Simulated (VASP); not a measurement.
HgI2 (space group Cmc2_1): the measured cell of entry 1535615 of the Crystallography Open Database is

```yaml
crystal:
  lattice:
    - [2.36680, -3.70415, 0.00000]
    - [2.36680, 3.70415, 0.00000]
    - [0.00000, 0.00000, 13.94300]
  atoms:
    - { symbol: Hg, position: [0.34140, 0.65860, 0.99610] }
    - { symbol: Hg, position: [0.65860, 0.34140, 0.49610] }
    - { symbol: I, position: [0.08940, 0.91060, 0.86320] }
    - { symbol: I, position: [0.91060, 0.08940, 0.36320] }
    - { symbol: I, position: [0.59310, 0.40690, 0.12890] }
    - { symbol: I, position: [0.40690, 0.59310, 0.62890] }
```

Computed with PBE GGA with D3 dispersion (Becke-Johnson damping), VASP's PBE PAW potentials (set 64) (plane waves; VASP 6.6.1). Settings: 400 eV cut-off, 7×7×2 Γ-centred mesh, tetrahedra with Blöchl corrections, potentials Hg I.

The calculation is for a static lattice at zero pressure; the measurement, whose temperature isn't given here, holds thermal and zero-point expansion. The entry's conditions were not checked, so it may have been measured under pressure.

How far does the relaxed conventional cell lie from the measured one?

|  | measured | computed | difference |
|---|---|---|---|
| a (Å) | 4.734 | 4.552 | -3.8 % |
| b (Å) | 7.408 | 7.527 | +1.6 % |
| c (Å) | 13.943 | 13.570 | -2.7 % |
| V (Å³/atom) | 40.75 | 38.75 | -4.9 % |

The structure comes from a measured HgI2 entry (Cmc2_1) of the Crystallography Open Database, whose conditions weren't checked. It was relaxed first. Symmetry was kept, so distortions that lower it aren't found.
